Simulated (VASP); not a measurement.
# B16H4CN16 in VASP: notebook, part 2 of 2

VASP 6.6.1. The steps go on from the part before.

### 3 Single point, PBE+D3(BJ)

INCAR

```
SYSTEM = B16H4CN16
PREC = Accurate
ENCUT = 520
EDIFF = 1E-7
ISMEAR = -1
SIGMA = 0.05
LREAL = Auto
LASPH = .True.
NELM = 100
ALGO = Fast
ISIF = 2
LWAVE = .False.
LCHARG = .False.
GGA = PE
IVDW = 12
NBANDS = 92
```

KPOINTS

```
regular mesh
0
Gamma
  1 1 1
  0 0 0
```

POSCAR

```
B16H4CN16
1.0
   10.0400000000      0.0000000000      0.0000000000
   -5.0200000000      8.6948950000      0.0000000000
    0.0000000000      0.0000000000     12.0000000000
B N C H
16 16 1 4
Direct
    0.0000000000      0.0000000000      0.0833333000
    0.0000000000      0.2500000000      0.0833333000
    0.0000000000      0.5000000000      0.0833333000
    0.0000000000      0.7500000000      0.0833333000
    0.2500000000      0.0000000000      0.0833333000
    0.2500000000      0.2500000000      0.0833333000
    0.2500000000      0.5000000000      0.0833333000
    0.2500000000      0.7500000000      0.0833333000
    0.5000000000      0.0000000000      0.0833333000
    0.5000000000      0.2500000000      0.0833333000
    0.5000000000      0.5000000000      0.0833333000
    0.5000000000      0.7500000000      0.0833333000
    0.7500000000      0.0000000000      0.0833333000
    0.7500000000      0.2500000000      0.0833333000
    0.7500000000      0.5000000000      0.0833333000
    0.7500000000      0.7500000000      0.0833333000
    0.1666667000      0.0833333000      0.0833333000
    0.1666667000      0.3333333000      0.0833333000
    0.1666667000      0.5833333000      0.0833333000
    0.1666667000      0.8333333000      0.0833333000
    0.4166667000      0.0833333000      0.0833333000
    0.4166667000      0.3333333000      0.0833333000
    0.4166667000      0.5833333000      0.0833333000
    0.4166667000      0.8333333000      0.0833333000
    0.6666667000      0.0833333000      0.0833333000
    0.6666667000      0.3333333000      0.0833333000
    0.6666667000      0.5833333000      0.0833333000
    0.6666667000      0.8333333000      0.0833333000
    0.9166667000      0.0833333000      0.0833333000
    0.9166667000      0.3333333000      0.0833333000
    0.9166667000      0.5833333000      0.0833333000
    0.9166667000      0.8333333000      0.0833333000
    0.9569822000      0.0471075000      0.2650000000
    1.0393723000      0.0145902000      0.2350000000
    0.9889338000      0.1619511000      0.2350000000
    0.8418404000     -0.0349029000      0.2350000000
    0.9569822000      0.0471075000      0.3558333000
```

Potentials or basis: VASP PAW PBE potentials, release 64 (B, N, C, H).

Started as:

```bash
> cat potpaw_PBE.64/B/POTCAR potpaw_PBE.64/N/POTCAR potpaw_PBE.64/C/POTCAR potpaw_PBE.64/H/POTCAR > POTCAR
> mpirun -np 1 vasp_gam > vasp.out
```

OUTCAR:

```text
SYSTEM = B16H4CN16
   PREC = Accurate
   ENCUT = 520
   EDIFF = 1E-7
   ISMEAR = -1
   LREAL = Auto
   LASPH = .True.
   NELM = 100
   ISIF = 2
   GGA = PE
   IVDW = 12
 IVDW          = 12

 ion  position               nearest neighbor table
   1  0.000  0.000  0.083-  29 1.45  32 1.45  17 1.45
   2  0.000  0.250  0.083-  30 1.45  29 1.45  18 1.45
   3  0.000  0.500  0.083-  31 1.45  30 1.45  19 1.45
   4  0.000  0.750  0.083-  32 1.45  31 1.45  20 1.45
   5  0.250  0.000  0.083-  17 1.45  20 1.45  21 1.45
   6  0.250  0.250  0.083-  18 1.45  17 1.45  22 1.45
[... 24 lines left out ...]
  31  0.917  0.583  0.083-   3 1.45   4 1.45  15 1.45
  32  0.917  0.833  0.083-   4 1.45   1 1.45  16 1.45
  33  0.957  0.047  0.265-  37 1.09  34 1.09  36 1.09  35 1.09
  34  0.039  0.015  0.235-  33 1.09
  35  0.989  0.162  0.235-  33 1.09
  36  0.842  0.965  0.235-  33 1.09
  37  0.957  0.047  0.356-  33 1.09

  LATTYP: Found a hexagonal cell.
 ALAT       =    10.0400000000
 C/A-ratio  =     1.1952191235

  Lattice vectors:

 A1 = (  10.0400000000,   0.0000000000,   0.0000000000)
 A2 = (  -5.0200000000,   8.6948950000,   0.0000000000)
 A3 = (   0.0000000000,   0.0000000000,  12.0000000000)

Analysis of symmetry for initial positions (statically):
=====================================================================
 Subroutine PRICEL returns:
 Original cell was already a primitive cell.

 Routine SETGRP: Setting up the symmetry group for a
 hexagonal supercell.

 Subroutine GETGRP returns: Found  1 space group operations
 (whereof  1 operations were pure point group operations)
 out of a pool of 24 trial point group operations.

The static configuration has the point symmetry C_1 .

Analysis of symmetry for dynamics (positions and initial velocities):
=====================================================================
 Subroutine PRICEL returns:
 Original cell was already a primitive cell.

 Routine SETGRP: Setting up the symmetry group for a
 hexagonal supercell.

 Subroutine GETGRP returns: Found  1 space group operations
 (whereof  1 operations were pure point group operations)
 out of a pool of 24 trial point group operations.

The dynamic configuration has the point symmetry C_1 .

 Subroutine INISYM returns: Found  1 space group operations
 (whereof  1 operations are pure point group operations),
 and found     1 'primitive' translations

----------------------------------------------------------------------------------------

                                     Primitive cell

  volume of cell :    1047.5609

  direct lattice vectors                    reciprocal lattice vectors
    10.040000000  0.000000000  0.000000000     0.099601594  0.057505007  0.000000000
    -5.020000000  8.694895000  0.000000000     0.000000000  0.115010014  0.000000000
     0.000000000  0.000000000 12.000000000     0.000000000  0.000000000  0.083333333

  length of vectors
    10.040000000 10.039999953 12.000000000     0.115010014  0.115010014  0.083333333

  position of ions in fractional coordinates (direct lattice)
     0.000000000  0.000000000  0.083333300
     0.000000000  0.250000000  0.083333300
     0.000000000  0.500000000  0.083333300
     0.000000000  0.750000000  0.083333300
     0.250000000  0.000000000  0.083333300
     0.250000000  0.250000000  0.083333300
[... 29 lines left out ...]
     0.841840400  0.965097100  0.235000000
     0.956982200  0.047107500  0.355833300

  ion indices of the primitive-cell ions
   primitive index   ion index
                 1           1
                 2           2
                 3           3
                 4           4
                 5           5
                 6           6
[... 29 lines left out ...]
                36          36
                37          37

----------------------------------------------------------------------------------------

 KPOINTS: regular mesh

Automatic generation of k-mesh.
 Grid dimensions read from file:
 generate k-points for:    1    1    1

 Generating k-lattice:

  Cartesian coordinates                     Fractional coordinates (reciprocal lattice)
     0.099601594  0.057505007  0.000000000     1.000000000  0.000000000  0.000000000
     0.000000000  0.115010014  0.000000000     0.000000000  1.000000000  0.000000000
     0.000000000  0.000000000  0.083333333     0.000000000  0.000000000  1.000000000

  Length of vectors
     0.115010014  0.115010014  0.083333333

  Shift w.r.t. Gamma in fractional coordinates (k-lattice)
     0.000000000  0.000000000  0.000000000

 Subroutine IBZKPT returns following result:
 ===========================================

 Found      1 irreducible k-points:

 Following reciprocal coordinates:
            Coordinates               Weight
  0.000000  0.000000  0.000000      1.000000
   k-points           NKPTS =      1   k-points in BZ     NKDIM =      1   number of bands    NBANDS=     92
   number of dos      NEDOS =    301   number of ions     NIONS =     37
   total plane-waves  NPLWV = 576000
   dimension x,y,z NGX =    80 NGY =   80 NGZ =   90
   dimension x,y,z NGXF=   160 NGYF=  160 NGZF=  180
   ions per type =              16  16   1   4
   NGX,Y,Z   is equivalent  to a cutoff of  13.25, 13.25, 12.47 a.u.
   NGXF,Y,Z  is equivalent  to a cutoff of  26.49, 26.49, 24.94 a.u.
 SYSTEM =  B16H4CN16
   PREC   = accura    normal or accurate (medium, high low for compatibility)
   ISTART =      0    job   : 0-new  1-cont  2-samecut
   ICHARG =      2    charge: 1-file 2-atom 10-const
   ISPIN  =      1    spin polarized calculation?
   LNONCOLLINEAR =      F non collinear calculations
   LSORBIT =      F    spin-orbit coupling
   LASPH  =      T    aspherical Exc in radial PAW
   ENCUT  =  520.0 eV  38.22 Ry    6.18 a.u.  18.67 18.67 22.31*2*pi/ulx,y,z
   NELM   =    100;   NELMIN=  2; NELMDL= -5     # of ELM steps
   EDIFF  = 0.1E-06   stopping-criterion for ELM
   LREAL  =      T    real-space projection
   EDIFFG = 0.1E-05   stopping-criterion for IOM
   NSW    =      0    number of steps for IOM
   IBRION =     -1    ionic relax: 0-MD 1-quasi-New 2-CG
   NFREE  =      0    steps in history (QN), initial steepest desc. (CG)
   ISIF   =      2    stress and relaxation
   ISYM   =      2    0-nonsym 1-usesym 2-fastsym
   POTIM  = 0.5000    time-step for ionic-motion
   TEBEG  =    0.0;   TEEND  =   0.0 temperature during run
   PSTRESS=    0.0 pullay stress
   NELECT =     136.0000    total number of electrons
   NUPDOWN=      -1.0000    fix difference up-down
   EMIN   =  10.00;   EMAX   =-10.00  energy-range for DOS
   EFERMI =   0.00;   METHOD = LEGACY
   ISMEAR =    -1;   SIGMA  =   0.05  broadening in eV -4-tet -1-fermi 0-gaus
   EFERMI_NEDOS =   21; number of points for ismear=-14 and -15
   IALGO  =     68    algorithm
   IMIX   =      4    mixing-type and parameters
     AMIX     =   0.40;   BMIX     =  1.00
     AMIX_MAG =   1.60;   BMIX_MAG =  1.00
  volume/ion in A,a.u.               =      28.31       191.06
  Fermi-wavevector in a.u.,A,eV,Ry     =   0.828949  1.566487  9.349341  0.687157
  Thomas-Fermi vector in A             =   1.941413
   LORBIT       =      0    0 simple, 1 ext, 2 COOP (PROOUT), +10 PAW based schemes
   GGA     = PE    functional components
   LHFCALC =     F    Hartree Fock is set to
   AEXX    =    0.0000 exact exchange contribution
   IVDW    =    12    specifies the selected vdW correction
   LEPSILON=     F    determine dielectric tensor
   LRPA    =     F    only Hartree local field effects (RPA)
 non-spin polarized calculation
 RMM-DIIS sequential band-by-band and
  energy-cutoff  :      520.00
  volume of cell :     1047.56
 maximum number of plane-waves:     14138
 NGX is ok and might be reduce to    80
   NGX = 37   NGY = 37   NGZ = 45

 number of electron     135.9999985 magnetization

 Free energy of the ion-electron system (eV)
  ---------------------------------------------------
  ext. energy  EPLUGINS =         0.00000000
  ---------------------------------------------------
  free energy    TOTEN  =      -303.31526095 eV

  energy without entropy =     -303.31526095  energy(sigma->0) =     -303.31526095

 E-fermi :  -2.6242     XC(G=0):  -3.7518

 val. band max:       -3.8348769968   @ k =   0.0000   0.0000   0.0000
 cond. band min:       1.1084123808   @ k =   0.0000   0.0000   0.0000
 fundamental gap:      4.9432893776
 Fermi energy:        -2.6242144088

 k-point     1 :       0.0000    0.0000    0.0000
  band No.  band energies     occupation
      1     -21.1347      2.00000
      2     -20.0743      2.00000
      3     -19.9787      2.00000
      4     -19.9694      2.00000
      5     -19.9596      2.00000
      6     -19.9538      2.00000
[... 72 lines left out ...]
     79       2.3771      0.00000
     80       2.9290      0.00000
 [bands above 80 left out]

------------------------ aborting loop because EDIFF is reached ----------------------------------------

 Edisp (eV)   -2.80437

 E8    (eV) :    -0.8779

  FORCE on cell =-STRESS in cart. coord.  units (eV):
  Direction    XX          YY          ZZ          XY          YZ          ZX
  --------------------------------------------------------------------------------------
  -------------------------------------------------------------------------------------
  Total      -0.57890    -1.15964    12.37244    -0.02853    -0.58273     0.70945
  in kB      -0.88539    -1.77360    18.92285    -0.04364    -0.89124     1.08505
  external pressure =        5.42 kB  Pullay stress =        0.00 kB

 VOLUME and BASIS-vectors are now :
 -----------------------------------------------------------------------------
  energy-cutoff  :      520.00
  volume of cell :     1047.56
      direct lattice vectors                 reciprocal lattice vectors
    10.040000000  0.000000000  0.000000000     0.099601594  0.057505007  0.000000000
    -5.020000000  8.694895000  0.000000000     0.000000000  0.115010014  0.000000000
     0.000000000  0.000000000 12.000000000     0.000000000  0.000000000  0.083333333

 POSITION                                       TOTAL-FORCE (eV/Angst)
 -----------------------------------------------------------------------------------
      0.00000      0.00000      1.00000        -0.069259     -0.054841     -0.707552
     -1.25500      2.17372      1.00000        -0.109451     -0.094476     -0.733692
     -2.51000      4.34745      1.00000        -0.018523      0.016966      0.009679
     -3.76500      6.52117      1.00000        -0.089607      0.009918     -0.044791
      2.51000      0.00000      1.00000        -0.035469      0.071947     -0.090789
      1.25500      2.17372      1.00000         0.053654     -0.071109     -0.063640
[... 29 lines left out ...]
      3.60729      8.39142      2.82000         0.122056      0.016859      0.818342
      9.37162      0.40959      4.27000         0.219732     -0.147263      0.538533
 -----------------------------------------------------------------------------------
    total drift:                               -0.004035     -0.000941     -0.003563

  FREE ENERGIE OF THE ION-ELECTRON SYSTEM (eV)
  ---------------------------------------------------
  free  energy   TOTEN  =      -306.1196279418 eV

  energy  without entropy=     -306.1196279417  energy(sigma->0) =     -306.11962794
```

Run time: 5 min. Hardware: 1 thread of Intel Xeon Platinum 8375C at 2.90GHz (Ice Lake), shared host; peak memory 1 GiB.

Results:

| Item | Value |
| --- | --- |
| Free energy | -306.1196 eV |
| Largest force | 3.244 eV/Å |
| Band gap on the k mesh | 4.94 eV, direct |
| Dispersion energy per atom | -0.076 eV |

Forces in eV/Å, atoms in the order of the input:
```
B   -0.069 -0.055 -0.708
B   -0.109 -0.094 -0.734
B   -0.019  0.017  0.010
B   -0.090  0.010 -0.045
B   -0.035  0.072 -0.091
B    0.054 -0.071 -0.064
B    0.002  0.017  0.008
B    0.003  0.000  0.006
B   -0.005  0.022  0.008
B    0.000 -0.003 -0.003
B    0.023 -0.012  0.001
B   -0.032 -0.020  0.012
B    0.082  0.234 -0.599
B   -0.022 -0.016  0.013
B    0.000  0.003 -0.002
B    0.118 -0.020 -0.074
N    0.413  0.170 -0.557
N   -0.010  0.017  0.037
N    0.009 -0.001  0.003
N    0.011 -0.004  0.054
N    0.012 -0.006  0.015
N   -0.006  0.010  0.013
N   -0.017  0.015 -0.001
N    0.008 -0.013  0.001
N    0.001 -0.013  0.070
N    0.008 -0.001 -0.002
N   -0.015 -0.008  0.012
N   -0.013 -0.013  0.045
N   -0.652  0.255 -3.167
N    0.038 -0.006  0.073
N    0.018 -0.013  0.008
N    0.030 -0.257 -0.358
C   -0.279  0.056  2.890
H   -0.048  0.094  0.662
H    0.250 -0.235  1.106
H    0.122  0.017  0.818
H    0.220 -0.147  0.539
```

### 4 Single point, PBE+D3(BJ)

INCAR

```
SYSTEM = B16H4CN16
  PREC = Accurate
  ENCUT = 520
  EDIFF = 1E-6
  ISMEAR = -1
  SIGMA = 0.05
  LREAL = Auto
  LASPH = .True.
  NELM = 80
  ALGO = Fast
  ISIF = 2
  LWAVE = .False.
  LCHARG = .False.
  GGA = PE
  IVDW = 12
  NBANDS = 92
```

KPOINTS is that of step 3.

POSCAR

```
B16H4CN16
1.0
   10.0400000000      0.0000000000      0.0000000000
   -5.0200000000      8.6948950000      0.0000000000
    0.0000000000      0.0000000000     12.0000000000
B N C H
16 16 1 4
Direct
   -0.0086073044     -0.0108799474      0.0752666667
    0.0114358169      0.2516764147      0.0431500000
   -0.0135259750      0.4916333090      0.0748166667
    0.0022660606      0.7562253483      0.0923500000
    0.2519259890     -0.0045543966      0.0734916667
    0.2513397966      0.2396118642      0.0486750000
    0.2490640518      0.5061360718      0.0524333333
    0.2463469819      0.7457019320      0.0556833333
    0.4940037628     -0.0005980521      0.0668666667
    0.4938857790      0.2427516376      0.0794833333
    0.4967956995      0.4944280523      0.0898750000
    0.4914492820      0.7467830261      0.0751916667
    0.7455778433     -0.0057965047      0.0727750000
    0.7346138207      0.2360005497      0.0754250000
    0.7597192098      0.5001555510      0.0826833333
    0.7314027899      0.7360525918      0.0782583333
    0.1686145907      0.0802769901      0.0509333333
    0.1722289703      0.3380834386      0.0482750000
    0.1607576651      0.5786268839      0.0571083333
    0.1604704771      0.8264389622      0.0661833333
    0.4155577798      0.0776892648      0.1013666667
    0.4095115988      0.3190032772      0.0697083333
    0.4101185041      0.5760736616      0.0880250000
    0.4109523399      0.8293947195      0.0488333333
    0.6642339260      0.0748025134      0.0708083333
    0.6600971347      0.3360707634      0.0767833333
    0.6579672579      0.5816516473      0.0808500000
    0.6581403746      0.8248863270      0.0737416667
    0.9190864694      0.0707426599      0.0501416667
    0.8996254591      0.3223385676      0.0594083333
    0.9177632486      0.5862635489      0.1012250000
    0.9117057285      0.8259214171      0.0789583333
    1.0678242269      0.1722619997      0.3375500000
    1.0112276304      0.1725150217      0.2611166667
    0.9991550424      0.1898240289      0.3984750000
    1.0362826270      0.0550552939      0.3420750000
    1.1918129082      0.2416935455      0.3456333333
```

Started as:

```bash
> cat potpaw_PBE.64/B/POTCAR potpaw_PBE.64/N/POTCAR potpaw_PBE.64/C/POTCAR potpaw_PBE.64/H/POTCAR > POTCAR
> mpirun -np 1 vasp_gam > vasp.out
```

It took 4.1 min on 1 thread of Intel Xeon Platinum 8375C at 2.90GHz (Ice Lake), shared host; peak memory 1 GiB.

Results (log left out):

| Property | Result |
| --- | --- |
| Free energy | -302.9974 eV |
| Largest force | 5.316 eV/Å |
| Band gap on the k mesh | 4.84 eV, direct |
| Dispersion energy per atom | -0.072 eV |

Forces on the atoms (eV/Å):
```
B    3.045  0.766 -2.798
B   -3.536 -2.242  1.262
B    1.838  0.207 -0.598
B   -0.188 -2.362 -1.336
B   -1.597  0.064 -0.263
B   -2.460  2.267  1.079
B    1.842 -2.361  1.936
B   -1.196 -0.615  0.517
B    2.031 -2.035  1.055
B    0.597  0.901  0.789
B   -1.575 -1.771 -1.919
B    0.917 -0.997 -0.642
B    2.520 -0.645 -1.726
B    0.717  3.001 -0.809
B   -4.683  0.009  0.551
B    2.776  4.082  0.258
N   -0.350 -3.321  1.492
N    0.611 -1.410 -1.242
N   -1.825  0.356 -0.116
N    1.474  1.894  0.738
N   -0.456 -0.038 -2.138
N    0.181  3.337  0.486
N   -0.737  1.613 -0.944
N    0.058  0.880  0.722
N   -2.685 -0.325  0.230
N    2.557 -2.536  0.260
N    3.073 -3.668  0.578
N   -0.992  1.496  0.618
N   -4.170  3.107  1.101
N    3.036  1.389  0.153
N    1.115 -0.763 -0.602
N   -1.953 -0.294  1.248
C   -0.724 -0.163 -0.144
H    0.260  0.800 -0.891
H   -0.006  0.413  0.883
H    0.640 -1.523  0.442
H   -0.156  0.484 -0.228
```

Levels at points of the mesh, in eV from the valence-band top:
```
           k point  band 65  band 66  band 67  band 68  band 69  band 70  band 71  band 72
(0.00, 0.00, 0.00)    -0.29    -0.26    -0.17     0.00     4.84     5.01     5.11     5.19
```

A hybrid or GW would open this gap; PBE tends to underestimate it.
